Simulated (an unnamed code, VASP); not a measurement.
One calculation of Li2Cu, two programs

The input INCAR:

```
SYSTEM = Li2Cu
PREC = Accurate
ENCUT = 600
EDIFF = 1E-6
ISMEAR = 0
SIGMA = 0.1
LREAL = .False.
LASPH = .True.
NELM = 80
ALGO = Normal
ISIF = 3
LWAVE = .False.
LCHARG = .False.
GGA = PE
IBRION = 2
NSW = 90
EDIFFG = -0.04
```

Contents of KPOINTS:

```
Automatic mesh
0
Gamma
  6 6 4
  0 0 0
```

POSCAR

```
Li2Cu
1.0
    2.9695048800      0.0000000000      0.0000000000
   -1.4847524400      2.5716666600      0.0000000000
    0.0000000000      0.0000000000      7.0608084000
Li Cu
2 1
Direct
    0.6666666700      0.3333333300      0.6725480300
    0.3333333300      0.6666666700      0.3274519700
    0.0000000000      0.0000000000      0.0000000000
```

Input for the unnamed code:

```yaml
crystal:
  lattice:
    - [2.96950488, 0.0, 0.0]
    - [-1.48475244, 2.57166666, 0.0]
    - [0.0, 0.0, 7.0608084]
  atoms:
    - { symbol: Li, position: [0.66666667, 0.33333333, 0.67254803] }
    - { symbol: Li, position: [0.33333333, 0.66666667, 0.32745197] }
    - { symbol: Cu, position: [0.0, 0.0, 0.0] }
basis:
  ecutwfc: 420
kpoints:
  mp_grid: { grid: [6, 6, 4] }
hamiltonian:
  xc: pbe
scf:
  occupations: { method: gaussian, width: 0.1 }
  lower_state_search: "off"
output:
  forces: true
  stress: true
  eigenvalues: true
relax:
  adjacent_minimum: "off"
  f_tol: 0.04
  max_steps: 70
  cell: { stress_tol: 0.4 }
```

Alike in both runs: task relaxation of cell and atoms; functional PBE; k mesh 6 × 6 × 4; occupations gaussian, width 0.1 eV; no spin polarisation.

|  | VASP | unnamed code |
| --- | --- | --- |
| version | VASP 6.6.1 | unnamed code |
| potentials or method | VASP PAW PBE potentials, release 64 (Li_sv, Cu) | scalar-relativistic, plane waves, PAW |
| plane-wave cutoff (eV) | 600 | 420 |
| valence electrons in the cell | 17 | 25 |

VASP gave:

- gap on the k mesh at the Fermi level, each at its own relaxed structure (eV): none
- relaxed volume (Å³/atom): 14.58
- relaxed cell length with the largest relative difference (Å): 6.524
- energy change over the relaxation (meV/atom): -97

Problem. What did the unnamed code give for the same quantities?

Solution. gap on the k mesh at the Fermi level, each at its own relaxed structure (eV): none; relaxed volume (Å³/atom): 14.65; relaxed cell length with the largest relative difference (Å): 6.553; energy change over the relaxation (meV/atom): -97.

A gap of «none» marks a metal or a gap that the smearing closes. The two sets of potentials don't hold the same shells in valence.

Caveats: the k mesh is coarse (spacing up to 0.41 Å⁻¹), so the values aren't converged; the cutoff is under 1.25 times the usual one of these potentials, so pressure, stress and relaxed cells hold a basis-set (Pulay) error (VASP); the volume moved by over 15 % (VASP).

Run times:

|  | unnamed code | VASP |
| --- | --- | --- |
| wall time | 14 s | not given |
| run on | 1 thread | 1 core |
| processor | Intel Xeon at 2.5 GHz (Skylake/Cascade Lake) | AMD EPYC 7R13 (Zen 3) |
| launch command | `dft run input.yaml --threads 1 --pin off --max-ram 2560MiB --backend cpu --events-out ev --progress --plain --runs-dir out` | `mpirun -np 1 vasp_std > vasp.out` |

Each time is that of a single run on a host shared with other jobs, which can slow it. The unnamed code's time covers its whole relaxation, of 5 steps. The unnamed code was a development build.
